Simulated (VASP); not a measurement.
Calculation: PBEsol GGA, VASP's PBE PAW potentials (set 64) (plane waves; VASP).

The input files of a VASP run:

POSCAR:
```
CuI
1
    0.0000000000     2.9685087804     2.9685087804
    2.9685087804     0.0000000000     2.9685087804
    2.9685087804     2.9685087804     0.0000000000
Cu I
1 1
Direct
  0.0000000000   0.0000000000   0.0000000000
  0.2584217369   0.2415782631   0.2415782631
```

### INCAR
```
GGA = PS
LWAVE = F
PREC = Accurate
SYSTEM = CuI
LREAL = F   # projection in real space or not
ISMEAR = 0
ISIF = 2
LMAXMIX = 4   # l cut-off of mixed one-centre charges
EDIFF = 1E-7   # SCF stop (eV)
LASPH = T   # aspherical one-centre terms
ENCUT = 480
LCHARG = F
SIGMA = 0.05   # width (eV)
ALGO = Normal
NELM = 100
```

File KPOINTS:
```
Automatic mesh
0
Gamma
8 8 8
0 0 0
```

POTCAR, in this order: Cu I (PBE.64 set). Program: vasp_std.

What VASP printed:

**OSZICAR**
```
       N       E                     dE             d eps       ncg     rms          rms(c)
DAV:   1     0.105183805891E+03    0.10518E+03   -0.77014E+03  2470   0.142E+03
DAV:   2     0.104987809962E+01   -0.10413E+03   -0.97585E+02  2500   0.263E+02
DAV:   3    -0.640042934464E+01   -0.74503E+01   -0.73439E+01  3328   0.824E+01
DAV:   4    -0.665391103600E+01   -0.25348E+00   -0.25335E+00  3040   0.135E+01
DAV:   5    -0.666199969598E+01   -0.80887E-02   -0.80885E-02  3631   0.247E+00    0.633E+00
DAV:   6    -0.656665954629E+01    0.95340E-01   -0.56881E+00  2534   0.695E+01    0.419E+00
DAV:   7    -0.631842994976E+01    0.24823E+00   -0.12400E+00  2710   0.422E+01    0.185E+00
DAV:   8    -0.632175317817E+01   -0.33232E-02   -0.98210E-02  3650   0.652E+00    0.662E-01
DAV:   9    -0.631573964721E+01    0.60135E-02   -0.25855E-02  3059   0.503E+00    0.237E-01
DAV:  10    -0.631585048157E+01   -0.11083E-03   -0.10013E-03  2935   0.281E-01    0.188E-01
DAV:  11    -0.631573901908E+01    0.11146E-03   -0.69452E-04  3538   0.887E-01    0.404E-02
DAV:  12    -0.631575609581E+01   -0.17077E-04   -0.13050E-04  3677   0.867E-02    0.462E-02
DAV:  13    -0.631575664860E+01   -0.55278E-06   -0.16216E-06  3770   0.165E-02    0.309E-02
DAV:  14    -0.631575606958E+01    0.57902E-06   -0.21344E-06  3517   0.340E-02    0.107E-02
DAV:  15    -0.631575562513E+01    0.44444E-06   -0.13605E-06  3885   0.320E-02    0.737E-03
DAV:  16    -0.631575539686E+01    0.22828E-06   -0.23559E-07  1920   0.155E-02    0.321E-03
DAV:  17    -0.631575529441E+01    0.10244E-06   -0.14401E-07  1404   0.122E-02    0.116E-03
DAV:  18    -0.631575533100E+01   -0.36587E-07   -0.58341E-08  1355   0.481E-03
   1 F= -.63157553E+01 E0= -.63157553E+01  d E =-.812675E-14
```

File OUTCAR:
```
------------------------ aborting loop because EDIFF is reached ----------------------------------------
  FORCE on cell =-STRESS in cart. coord.  units (eV):
  Direction    XX          YY          ZZ          XY          YZ          ZX
  --------------------------------------------------------------------------------------
  Total        0.0437095      0.0577141      0.0577141      0.0000000      0.2286746      0.0000000
  in kB        1.3385714      1.7674506      1.7674506      0.0000000      7.0029902      0.0000000
  external PRESSURE =       1.6244909 kB  Pullay stress =       0.0000000 kB
  volume of cell :       52.32
      direct lattice vectors                 reciprocal lattice vectors
     0.000000000  2.968508780  2.968508780    -0.168434738  0.168434738  0.168434738
     2.968508780  0.000000000  2.968508780     0.168434738 -0.168434738  0.168434738
     2.968508780  2.968508780  0.000000000     0.168434738  0.168434738 -0.168434738
 POSITION                                       TOTAL-FORCE (eV/Angst)
 -----------------------------------------------------------------------------------
      0.00000      0.00000      0.00000        -0.164712      0.000000      0.000000
      1.43425      1.48425      1.48425         0.164712      0.000000      0.000000
 -----------------------------------------------------------------------------------
    total drift:                                0.000040     -0.000001     -0.000001
  FREE ENERGIE OF THE ION-ELECTRON SYSTEM (eV)
  ---------------------------------------------------
  free  energy   TOTEN  =        -6.3157553310 eV

  energy  without entropy=       -6.3157553310  energy(sigma->0) =       -6.31575533
```
(Selected blocks of OUTCAR.)

The compound is CuI in the zinc blende structure. This cell was strained or had an atom moved on purpose.
